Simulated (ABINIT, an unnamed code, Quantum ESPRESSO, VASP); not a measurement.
**Code comparison for CsGeBr3 (P1, 5 atoms in the cell)**

Self-consistent single point.

```xyz
5
Lattice="5.5333 0.0000 0.0000 0.0000 5.5333 0.0000 0.0000 0.0000 5.5333" Properties=species:S:1:pos:R:3 pbc="T T T"
Cs     0.0098     0.0185    -0.0063
Ge     2.7875     2.6565     2.8268
Br     2.8389     2.8855    -0.0114
Br     0.0249     2.8237     2.7222
Br     2.6389    -0.0843     2.7686
```

All programs got the same cell, k-point mesh and kind of occupations (in the unnamed code's words: kpoints.mp_grid.grid = 3 3 3; scf.occupations.method = fermi_dirac; scf.occupations.width = 0.01 eV); potentials, basis and cutoffs are each program's usual ones.

```
code                                                                                       model  pressure (GPa)  largest force (eV/Å)  gap on the mesh (eV)  cutoff
----------------  ------------------------------------------------------------------------------  --------------  --------------------  --------------------  ------
VASP                                                  PBEsol, VASP's PBE PAW potentials (set 64)           -1.40                 0.296                 3.199  300 eV
ABINIT            PBEsol, norm-conserving pseudopotentials (PseudoDojo nc-sr-04 PBEsol standard)           -1.23                 0.295                 3.203   78 Ry
Quantum ESPRESSO           PBEsol, PseudoDojo standard norm-conserving (PBESOL) pseudopotentials           -1.23                 0.295                 3.203   80 Ry
unnamed                                                          PBEsol, PAW files made with PBE           -1.24                 0.295                 3.200  420 eV
```

Size of the force on each atom (eV/Å): Sizes of forces hide their directions.

| code | Cs1 | Ge2 | Br3 | Br4 | Br5 |
|---|---|---|---|---|---|
| VASP | 0.011 | 0.154 | 0.240 | 0.195 | 0.296 |
| ABINIT | 0.010 | 0.149 | 0.237 | 0.193 | 0.295 |
| Quantum ESPRESSO | 0.010 | 0.149 | 0.237 | 0.193 | 0.295 |
| unnamed code | 0.010 | 0.152 | 0.239 | 0.194 | 0.295 |

Gaps are read on the mesh. Another mesh or the band path gives a smaller gap, so these values are not converged in the mesh.

The spread over the programs that give each value: pressure within 0.17 GPa; largest force within 0.001 eV/Å; gap on the mesh within 0.004 eV.

The starting cell comes from a database of computed structures (which also holds hypothetical and non-ambient phases and stackings), without a prior relaxation at this level. Its atoms were displaced at random from the sites of space group no. 221. On the unnamed code's run: Another mesh or the band path of this cell gives a smaller gap, so this value is not converged in the mesh.

**Question.** Why do the programs differ, and what cannot be compared?

**Answer.** Differences of this kind can come from the potentials, where these differ, and from what each basis and cutoff leave unconverged. The zero of total energies and Fermi levels follows the potentials and each program's conventions, so they are not compared here. The unnamed code's pressure is given at a fixed set of plane waves, as the other plane-wave codes print theirs.

VASP's run is marked for a possible Pulay error in its stress at this cutoff; no cutoff test was made.

Left out of this page: GPAW, CP2K, FLEUR and SIESTA (not drawn, or without a comparable value); Elk (stopped by limits of time or memory).

The unnamed code is a program for electronic structure.

Keys are those of the unnamed code.
